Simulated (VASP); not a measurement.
Computed with LDA (Ceperley-Alder, Perdew-Zunger), VASP's LDA PAW potentials (set 64) (plane waves; VASP 6.6.1).

Gaps are without spin-orbit coupling.

| Quantity | Result |
|---|---|
| volume per atom | 21.11 Å³/atom |
| band gap (over mesh and band path) | 0.46 eV |
| smallest direct gap (over mesh and band path) | 1.28 eV |

Problem. Which relaxed crystal gives these values?
(A) MgI2, P-3m1 (164)
(B) ZrS2, P-3m1 (164)
(C) ZnCdS2, P3m1 (156)
(D) Li2S, Fm-3m (225)

Solution. B, ZrS2, P-3m1 (164)
